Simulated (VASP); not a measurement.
# Driving VASP from ASE on SiNi3

Do ASE scripts that read SiNi3 from different structure formats give one answer, and do several routes find one equilibrium volume? All runs use LDA. Left out of this account: 1 further run (self-consistent run: a reference on another mesh). The start is a computed cell from the Materials Project.

Main program and level: VASP 6.6.1; LDA, spin-polarised from a ferromagnetic start; plane waves and PAW (Si, Ni).

## 1. The structure

The structure is cubic, space group Pm-3m (No. 221). Conventional cell: a = 3.464 Å, b = 3.464 Å, c = 3.464 Å, α = 90.00°, β = 90.00°, γ = 90.00°. Nearest to Si lie 12 Ni at 2.45 Å. Nearest to Ni lie 4 Si at 2.45 Å and 8 Ni at 2.45 Å. Farther neighbours are not listed.

Coordinates:

```
Si Ni
1.0
     3.46374    0.00000    0.00000
     0.00000    3.46374    0.00000
     0.00000    0.00000    3.46374
Si Ni
1 3
Cartesian
  0.0000 0.0000 0.0000
  0.0000 1.7319 1.7319
  1.7319 1.7319 0.0000
  1.7319 0.0000 1.7319
```

## 2. A single point (LDA, through ASE)

A single point through ASE, with the structure typed into the script.

The input, run.py:

```python
import numpy as np
from ase.calculators.vasp import Vasp
from ase import Atoms
from ase.dft.bandgap import bandgap

atoms = Atoms(['Si', 'Ni', 'Ni', 'Ni'],
              cell=[[3.46374006, 0.0, 0.0], [0.0, 3.46374006, 0.0], [0.0, 0.0, 3.46374006]],
              scaled_positions=[[0.0, 0.0, 0.0], [0.0, 0.5, 0.5], [0.5, 0.5, 0.0], [0.5, 0.0, 0.5]],
              pbc=True)

calc = Vasp(
    xc='lda',
    pp='LDA',
    prec='Accurate',
    encut=400,
    ediff=1e-06,
    nelm=100,
    ismear=-1,
    sigma=0.05,
    lreal=False,
    algo='Normal',
    nbands=27,
    ispin=2,
    lasph=True,
    lmaxmix=4,
    lorbit=11,
    lwave=False,
    lcharg=False,
    kpar=4,
    isif=2,
    pp_version='64',
    setups={'Si': '', 'Ni': ''},
    kpts=(9, 9, 9),
    gamma=True,
    txt='vasp.out',
    magmom=[0.0, 1.0, 1.0, 1.0],
)
atoms.calc = calc

print("energy (eV):", round(atoms.get_potential_energy(), 6))
print("Fermi level (eV):", round(calc.get_fermi_level(), 4))
print("forces (eV/A):")
print(np.round(atoms.get_forces(), 4))
print("stress (GPa, Voigt, tension positive):", np.round(atoms.get_stress() * 160.21766, 3))
print("magnetic moment (muB):", round(atoms.get_magnetic_moment(), 3))
gap, p1, p2 = bandgap(calc, direct=False)
print("gap on the mesh (eV):", round(gap, 4))
```

PAW data sets: Si and Ni (LDA family, release 64).

Command:

```console
> export ASE_VASP_COMMAND="mpirun -np 4 vasp_std"
> python run.py
```

The program printed:

```text
energy (eV): -27.900102
Fermi level (eV): 10.9929
forces (eV/A):
[[0. 0. 0.]
 [0. 0. 0.]
 [0. 0. 0.]
 [0. 0. 0.]]
stress (GPa, Voigt, tension positive): [ 7.548  7.548  7.548  0.    -0.    -0.   ]
magnetic moment (muB): -0.0
gap on the mesh (eV): 0.0
```

Wall time 6 s (4 MPI ranks of Intel Xeon 6975P-C (Granite Rapids), shared host); peak memory 0.61 GiB; 19 s of CPU time.

Lines that name or quote the potential files are left out of all logs, and their timing lines are given in words.

ASE turned this into the INCAR:

```
ENCUT = 400.000000
SIGMA = 0.050000
EDIFF = 1.00e-06
ALGO = Normal
PREC = Accurate
ISIF = 2
ISMEAR = -1
ISPIN = 2
KPAR = 4
LMAXMIX = 4
LORBIT = 11
NBANDS = 27
NELM = 100
MAGMOM = 1*0.0000 3*1.0000
LASPH = .TRUE.
LCHARG = .FALSE.
LWAVE = .FALSE.
LREAL = .FALSE.
```

ASE turned this into the KPOINTS:

```
KPOINTS created by Atomic Simulation Environment
0
Gamma
9 9 9
0 0 0
```

vasp.out:

```text
[banner, memory and clock lines left out]
running    4 mpi-ranks, on    1 nodes
 distrk:  each k-point on    1 cores,    4 groups
 distr:  one band on    1 cores,    1 groups

 POSCAR found type information on POSCAR SiNi
 POSCAR found :  2 types and       4 ions
 LDA part: xc-table for (Slater(with rela. corr.)+CA(PZ))
 , standard interpolation
 POSCAR, INCAR and KPOINTS ok, starting setup
 FFT: planning ... GRIDC
 FFT: planning ... GRID_SOFT
 FFT: planning ... GRID
 WAVECAR not read
 entering main loop
       N       E                     dE             d eps       ncg     rms          rms(c)
DAV:   1     0.179652863278E+03    0.17965E+03   -0.12435E+04  3852   0.138E+03
DAV:   2    -0.208176779208E+02   -0.20047E+03   -0.18709E+03  3786   0.286E+02
DAV:   3    -0.313320949077E+02   -0.10514E+02   -0.10053E+02  4215   0.838E+01
DAV:   4    -0.315207916225E+02   -0.18870E+00   -0.18828E+00  4291   0.107E+01
DAV:   5    -0.315264276678E+02   -0.56360E-02   -0.56353E-02  4428   0.168E+00    0.215E+01
DAV:   6    -0.315175773450E+02    0.88503E-02   -0.28854E+01  4503   0.991E+01    0.175E+01
DAV:   7    -0.280097956566E+02    0.35078E+01   -0.10511E+01  4532   0.556E+01    0.421E+00
DAV:   8    -0.279252049966E+02    0.84591E-01   -0.29203E-01  4726   0.448E+00    0.147E+00
DAV:   9    -0.279103748570E+02    0.14830E-01   -0.14563E-02  5495   0.143E+00    0.651E-01
DAV:  10    -0.279088206953E+02    0.15542E-02   -0.10897E-03  4519   0.318E-01    0.344E-01
DAV:  11    -0.279078238295E+02    0.99687E-03   -0.31713E-04  4791   0.298E-01    0.870E-02
DAV:  12    -0.279078319618E+02   -0.81323E-05   -0.10562E-04  4560   0.890E-02    0.492E-02
DAV:  13    -0.279078312027E+02    0.75905E-06   -0.71080E-06  4362   0.400E-02
   1 F= -.27907831E+02 E0= -.27900102E+02  d E =-.154591E-01  mag=     0.0007
```

From OUTCAR (step 2):

```text
ion  position               nearest neighbor table
   1  0.000  0.000  0.000-   2 2.45   3 2.45   4 2.45   2 2.45   4 2.45   2 2.45   3 2.45   2 2.45
                             3 2.45   4 2.45   4 2.45   3 2.45
   2  0.000  0.500  0.500-   1 2.45   3 2.45   4 2.45   1 2.45   3 2.45   1 2.45   4 2.45   1 2.45
                             3 2.45   4 2.45   3 2.45   4 2.45
   3  0.500  0.500  0.000-   1 2.45   2 2.45   4 2.45   2 2.45   4 2.45   1 2.45   4 2.45   4 2.45
                             1 2.45   2 2.45   2 2.45   1 2.45
   4  0.500  0.000  0.500-   1 2.45   2 2.45   3 2.45   1 2.45   3 2.45   2 2.45   3 2.45   3 2.45
                             1 2.45   2 2.45   1 2.45   2 2.45

  LATTYP: Found a simple cubic cell.
 ALAT       =     3.4637400600

 Subroutine GETGRP returns: Found 48 space group operations
 (whereof 48 operations were pure point group operations)

The static configuration has the point symmetry O_h .

 Found     35 irreducible k-points:

   k-points           NKPTS =     35   k-points in BZ     NKDIM =     35   number of bands    NBANDS=     27

   dimension x,y,z NGX =    24 NGY =   24 NGZ =   24
   dimension x,y,z NGXF=    48 NGYF=   48 NGZF=   48

   ENCUT  =  400.0 eV  29.40 Ry    5.42 a.u.   5.65  5.65  5.65*2*pi/ulx,y,z

   NELECT =      34.0000    total number of electrons

 k-points in reciprocal lattice and weights: KPOINTS created by Atomic Simulation Env
   0.00000000  0.00000000  0.00000000       0.001
   0.11111111  0.00000000  0.00000000       0.008
   0.22222222  0.00000000  0.00000000       0.008
   0.33333333  0.00000000  0.00000000       0.008
   0.44444444  0.00000000  0.00000000       0.008
   0.11111111  0.11111111  0.00000000       0.016
   0.22222222  0.11111111  0.00000000       0.033
   0.33333333  0.11111111  0.00000000       0.033
   0.44444444  0.11111111  0.00000000       0.033
[...]
0.44444444  0.44444444  0.33333333       0.033
   0.44444444  0.44444444  0.44444444       0.011

 average (electrostatic) potential at core
       1 -80.2075       2 -80.1686       3 -80.1686       4 -80.1686

 E-fermi :  10.9929

 spin component 1
 k-point     1 :       0.0000    0.0000    0.0000
  band No.  band energies     occupation
    ...
     12      10.1071      1.00000
     13      10.1071      1.00000
     14      10.3557      1.00000
     15      10.3557      1.00000
     16      10.6846      0.99790
     17      11.0165      0.38381
     18      11.0165      0.38381
     19      11.0165      0.38381
     20      16.1375      0.00000
     21      17.5463      0.00000
    ...

 k-point     2 :       0.1111    0.0000    0.0000
  band No.  band energies     occupation
    ...
     12      10.1809      1.00000
     13      10.1809      1.00000
     14      10.3582      1.00000
     15      10.3625      1.00000
     16      10.6211      0.99941
     17      11.0167      0.38307
     18      11.3273      0.00124
     19      11.3273      0.00124
     20      16.4180      0.00000
     21      17.5098      0.00000
    ...

 k-point     3 :       0.2222    0.0000    0.0000
  band No.  band energies     occupation
    ...
     12      10.0564      1.00000
     13      10.0564      1.00000
     14      10.1893      1.00000
     15      10.3372      1.00000
     16      10.4606      0.99998
     17      11.0171      0.38114
     18      12.1795      0.00000
     19      12.1795      0.00000
     20      16.5641      0.00000
     21      17.4067      0.00000
    ...

 k-point     4 :       0.3333    0.0000    0.0000
  band No.  band energies     occupation
    ...
     12       9.8130      1.00000
     13       9.8130      1.00000
     14       9.9130      1.00000
     15      10.1000      1.00000
     16      10.4175      0.99999
     17      11.0175      0.37944
     18      13.3036      0.00000
     19      13.3036      0.00000
     20      16.5074      0.00000
     21      17.2677      0.00000
    ...

 k-point     5 :       0.4444    0.0000    0.0000
  band No.  band energies     occupation
    ...
     12       9.6190      1.00000
     13       9.6190      1.00000
     14       9.6794      1.00000
     15       9.8291      1.00000
     16      10.4234      0.99999
     17      11.0177      0.37854
     18      14.4719      0.00000
     19      14.4719      0.00000
     20      16.4251      0.00000
     21      16.6929      0.00000
    ...

 k-point     6 :       0.1111    0.1111    0.0000
  band No.  band energies     occupation
    ...
     13      10.1743      1.00000
     14      10.2749      1.00000
     15      10.4424      0.99998
     16      10.5548      0.99984
     17      10.9397      0.74351
     18      11.3510      0.00077
     19      11.6708      0.00000
     20      16.7496      0.00000
     21      17.8826      0.00000
     22      18.1442      0.00000
    ...

  Total       -1.9576351     -1.9576351     -1.9576351     -0.0000000     -0.0000000      0.0000000
  in kB      -75.4755777    -75.4755777    -75.4755777     -0.0000000     -0.0000000      0.0000000
  external PRESSURE =     -75.4755777 kB  Pullay stress =       0.0000000 kB

  energy-cutoff  :      400.00
  volume of cell :       41.56
      direct lattice vectors                 reciprocal lattice vectors
     3.463740060  0.000000000  0.000000000     0.288705267  0.000000000  0.000000000
     0.000000000  3.463740060  0.000000000     0.000000000  0.288705267  0.000000000
     0.000000000  0.000000000  3.463740060     0.000000000  0.000000000  0.288705267

 POSITION                                       TOTAL-FORCE (eV/Angst)
 -----------------------------------------------------------------------------------
      0.00000      0.00000      0.00000         0.000000      0.000000      0.000000
      0.00000      1.73187      1.73187         0.000000      0.000000      0.000000
      1.73187      1.73187      0.00000         0.000000      0.000000      0.000000
      1.73187      0.00000      1.73187         0.000000      0.000000      0.000000
 -----------------------------------------------------------------------------------
    total drift:                                0.000000     -0.000000     -0.000000

  FREE ENERGIE OF THE ION-ELECTRON SYSTEM (eV)
  ---------------------------------------------------
  free  energy   TOTEN  =       -27.9078312027 eV

  energy  without entropy=      -27.8923720685  energy(sigma->0) =      -27.90010164

 total charge
# of ion       s       p       d       tot
------------------------------------------
    1        0.735   0.842   0.000   1.577
    2        0.505   0.608   8.445   9.558
    3        0.505   0.608   8.445   9.558
    4        0.505   0.608   8.445   9.558
--------------------------------------------------
tot          2.251   2.666  25.334  30.252

 magnetization (x)
# of ion       s       p       d       tot
------------------------------------------
    1       -0.000  -0.000   0.000  -0.000
    2        0.000   0.000   0.000   0.000
    3        0.000   0.000   0.000   0.000
    4        0.000   0.000   0.000   0.000
--------------------------------------------------
tot         -0.000  -0.000   0.000   0.000

[... 6 further parts left out ...]
```

The moments of the start collapse, so the state is non-magnetic; other starts or orders were not tried. At this level the cell is under a tension of 7.5 GPa, so at these settings it is away from equilibrium.

This step gave:

```
electronic steps                                  : 13
electrons                                         : 34
bands                                             : 27
irreducible k points                              : 35
symmetry operations                               : 48
free energy (TOTEN)                               : -27.91 eV
energy at zero smearing                           : -27.90 eV
Fermi energy                                      : 10.99 eV
pressure                                          : -7.548 GPa
moment of the cell, from the last line of the log : 0 μB
metallic                                          : yes
```

The spin moment in the PAW sphere vanishes on all atoms.

The pressure is -7.55 GPa and the largest force 0.000 eV/Å, so the cell is not at a minimum at these settings.

## 3. Self-consistent run (LDA, through ASE)

The single point through ASE, with the structure read from a CIF with its space group. The mesh changes to 6×6×6, so this is no clean test of the format.

run.py, as its differences from that of step 2:

```diff
@@ -2,9 +2,6 @@
 from ase.calculators.vasp import Vasp
-from ase import Atoms
+from ase.io import read
 from ase.dft.bandgap import bandgap
 
-atoms = Atoms(['Si', 'Ni', 'Ni', 'Ni'],
-              cell=[[3.46374006, 0.0, 0.0], [0.0, 3.46374006, 0.0], [0.0, 0.0, 3.46374006]],
-              scaled_positions=[[0.0, 0.0, 0.0], [0.0, 0.5, 0.5], [0.5, 0.5, 0.0], [0.5, 0.0, 0.5]],
-              pbc=True)
+atoms = read('SiNi3.cif')
 
@@ -32,3 +29,3 @@
     setups={'Si': '', 'Ni': ''},
-    kpts=(9, 9, 9),
+    kpts=(6, 6, 6),
     gamma=True,
```

The input, SiNi3.cif:

```cif
data_SiNi3
_cell_length_a 3.46374006
_cell_length_b 3.46374006
_cell_length_c 3.46374006
_cell_angle_alpha 90.00000000
_cell_angle_beta 90.00000000
_cell_angle_gamma 90.00000000
_space_group_name_H-M_alt 'Pm-3m'
_space_group_name_Hall '-P 4 2 3'
_space_group_IT_number 221
loop_
_space_group_symop_operation_xyz
'x,y,z'
'-x,-y,-z'
'-y,x,z'
'y,-x,-z'
'-x,-y,z'
'x,y,-z'
'y,-x,z'
'-y,x,-z'
'x,-y,-z'
'-x,y,z'
'-y,-x,-z'
'y,x,z'
'-x,y,-z'
'x,-y,z'
'y,x,-z'
'-y,-x,z'
'z,x,y'
'-z,-x,-y'
'z,-y,x'
'-z,y,-x'
'z,-x,-y'
'-z,x,y'
'z,y,-x'
'-z,-y,x'
'-z,x,-y'
'z,-x,y'
'-z,-y,-x'
'z,y,x'
'-z,-x,y'
'z,x,-y'
'-z,y,x'
'z,-y,-x'
'y,z,x'
'-y,-z,-x'
'x,z,-y'
'-x,-z,y'
'-y,z,-x'
'y,-z,x'
'-x,z,y'
'x,-z,-y'
'-y,-z,x'
'y,z,-x'
'-x,-z,-y'
'x,z,y'
'y,-z,-x'
'-y,z,x'
'x,-z,y'
'-x,z,-y'
loop_
_atom_site_label
_atom_site_type_symbol
_atom_site_symmetry_multiplicity
_atom_site_Wyckoff_symbol
_atom_site_fract_x
_atom_site_fract_y
_atom_site_fract_z
_atom_site_occupancy
Si1 Si 1 a 0.0000000000 0.0000000000 0.0000000000 1
Ni1 Ni 3 c 0.0000000000 0.5000000000 0.5000000000 1
```

The program printed:

```text
energy (eV): -27.898805
Fermi level (eV): 11.0042
forces (eV/A):
[[0. 0. 0.]
 [0. 0. 0.]
 [0. 0. 0.]
 [0. 0. 0.]]
stress (GPa, Voigt, tension positive): [ 7.606  7.606  7.606 -0.    -0.     0.   ]
magnetic moment (muB): 0.001
gap on the mesh (eV): 0.0
```

It took 4.2 s on 4 MPI ranks; peak memory 0.54 GiB.

ASE turned this into the INCAR:

```
ENCUT = 400.000000
SIGMA = 0.050000
EDIFF = 1.00e-06
ALGO = Normal
PREC = Accurate
ISIF = 2
ISMEAR = -1
ISPIN = 2
KPAR = 4
LMAXMIX = 4
LORBIT = 11
NBANDS = 27
NELM = 100
MAGMOM = 1*0.0000 3*1.0000
LASPH = .TRUE.
LCHARG = .FALSE.
LWAVE = .FALSE.
LREAL = .FALSE.
```

The KPOINTS that ASE wrote:

```
KPOINTS created by Atomic Simulation Environment
0
Gamma
6 6 6
0 0 0
```

VASP's own log, vasp.out:

```text
[... set-up lines as in an earlier step ...]
 entering main loop
       N       E                     dE             d eps       ncg     rms          rms(c)
DAV:   1     0.178300638683E+03    0.17830E+03   -0.12468E+04  2248   0.138E+03
DAV:   2    -0.206723885242E+02   -0.19897E+03   -0.18543E+03  2166   0.287E+02
DAV:   3    -0.313335158840E+02   -0.10661E+02   -0.10158E+02  2405   0.841E+01
DAV:   4    -0.315262852334E+02   -0.19277E+00   -0.19238E+00  2463   0.109E+01
DAV:   5    -0.315321950026E+02   -0.59098E-02   -0.59090E-02  2585   0.171E+00    0.215E+01
DAV:   6    -0.314717158697E+02    0.60479E-01   -0.28841E+01  2589   0.986E+01    0.173E+01
DAV:   7    -0.280043463074E+02    0.34674E+01   -0.99211E+00  2573   0.549E+01    0.421E+00
DAV:   8    -0.279219251246E+02    0.82421E-01   -0.27636E-01  2642   0.433E+00    0.149E+00
DAV:   9    -0.279084244471E+02    0.13501E-01   -0.13982E-02  3157   0.138E+00    0.668E-01
DAV:  10    -0.279066115826E+02    0.18129E-02   -0.10128E-03  2700   0.324E-01    0.346E-01
DAV:  11    -0.279056343126E+02    0.97727E-03   -0.29499E-04  2761   0.272E-01    0.913E-02
DAV:  12    -0.279056211296E+02    0.13183E-04   -0.10746E-04  3080   0.919E-02    0.471E-02
DAV:  13    -0.279056222777E+02   -0.11481E-05   -0.90812E-06  2466   0.410E-02    0.113E-02
DAV:  14    -0.279056217380E+02    0.53967E-06   -0.88726E-07  1760   0.952E-03
   1 F= -.27905622E+02 E0= -.27898805E+02  d E =-.136334E-01  mag=    -0.0001
```

From OUTCAR (step 3):

```text
The static configuration has the point symmetry O_h .

 Found     20 irreducible k-points:

   k-points           NKPTS =     20   k-points in BZ     NKDIM =     20   number of bands    NBANDS=     27

   NELECT =      34.0000    total number of electrons

 E-fermi :  11.0042

 spin component 1
 k-point     1 :       0.0000    0.0000    0.0000
  band No.  band energies     occupation
    ...
     12      10.1077      1.00000
     13      10.1077      1.00000
     14      10.3549      1.00000
     15      10.3549      1.00000
     16      10.6847      0.99832
     17      11.0157      0.44273
     18      11.0157      0.44273
     19      11.0157      0.44273
     20      16.1375      0.00000
     21      17.5466      0.00000
    ...

 k-point     2 :       0.1667    0.0000    0.0000
  band No.  band energies     occupation
    ...
     12      10.1455      1.00000
     13      10.1455      1.00000
     14      10.2948      1.00000
     15      10.3568      1.00000
     16      10.5458      0.99990
     17      11.0161      0.44112
     18      11.7046      0.00000
     19      11.7046      0.00000
     20      16.5320      0.00000
     21      17.4660      0.00000
    ...

 k-point     3 :       0.3333    0.0000    0.0000
  band No.  band energies     occupation
    ...
     12       9.8125      1.00000
     13       9.8125      1.00000
     14       9.9121      1.00000
     15      10.1000      1.00000
     16      10.4168      0.99999
     17      11.0167      0.43817
     18      13.3039      0.00000
     19      13.3039      0.00000
     20      16.5077      0.00000
     21      17.2682      0.00000
    ...

 k-point     4 :       0.5000    0.0000    0.0000
  band No.  band energies     occupation
    ...
     12       9.5890      1.00000
     13       9.5890      1.00000
     14       9.6414      1.00000
     15       9.7822      1.00000
     16      10.4239      0.99999
     17      11.0169      0.43704
     18      14.7624      0.00000
     19      14.7624      0.00000
     20      16.3654      0.00000
     21      16.3654      0.00000
    ...

  Total       -1.9728191     -1.9728191     -1.9728191      0.0000000     -0.0000000      0.0000000
  in kB      -76.0609872    -76.0609872    -76.0609872      0.0000000     -0.0000000      0.0000000
  external PRESSURE =     -76.0609872 kB  Pullay stress =       0.0000000 kB

 POSITION                                       TOTAL-FORCE (eV/Angst)
 -----------------------------------------------------------------------------------
      0.00000      0.00000      0.00000         0.000000      0.000000      0.000000
      0.00000      1.73187      1.73187         0.000000      0.000000      0.000000
      1.73187      0.00000      1.73187         0.000000      0.000000      0.000000
      1.73187      1.73187      0.00000         0.000000      0.000000      0.000000
 -----------------------------------------------------------------------------------
    total drift:                                0.000000     -0.000000     -0.000000

  FREE ENERGIE OF THE ION-ELECTRON SYSTEM (eV)
  ---------------------------------------------------
  free  energy   TOTEN  =       -27.9056217380 eV

  energy  without entropy=      -27.8919883435  energy(sigma->0) =      -27.89880504

 total charge
# of ion       s       p       d       tot
------------------------------------------
    1        0.736   0.842   0.000   1.578
    2        0.505   0.608   8.445   9.558
    3        0.505   0.608   8.445   9.558
    4        0.505   0.608   8.445   9.558
--------------------------------------------------
tot          2.252   2.665  25.334  30.252

 magnetization (x)
# of ion       s       p       d       tot
------------------------------------------
    1        0.000  -0.000   0.000  -0.000
    2       -0.000  -0.000   0.000   0.000
    3       -0.000  -0.000   0.000   0.000
    4       -0.000  -0.000   0.000   0.000
--------------------------------------------------
tot         -0.000  -0.000   0.000   0.000

[... 5 parts as in an earlier step ...]

[... 11 further parts left out ...]
```

The k-mesh is coarse for a metal. At this level the cell is under a tension of 7.6 GPa, so at these settings it is away from equilibrium.

This step gave:

```
electronic steps     : 14
irreducible k points : 20
Fermi energy         : 11.00 eV
pressure             : -7.606 GPa
```

The energy lies +0.32 meV an atom from the first script, on another mesh.

(Continued in part 2 of 3.)

[Lines on the potential files, build, host, timing and source positions are cut from VASP's logs without a mark.]

[Logs are printed without paths, hosts, clocks, repeated set-up lines and the standing remarks that a program may print on its own settings, such as how far it seeks lower states.]

[Hosts, paths, dates, database ids (printed as entryN), source tags and the programs' standing remarks are cut or masked in the printed files.]

[A measured line is paired with the nearest computed mode of its activity, which favours agreement.]

[In band tables of VASP the shares of atoms and orbitals are scaled to a sum of 1 inside the atoms' spheres.]
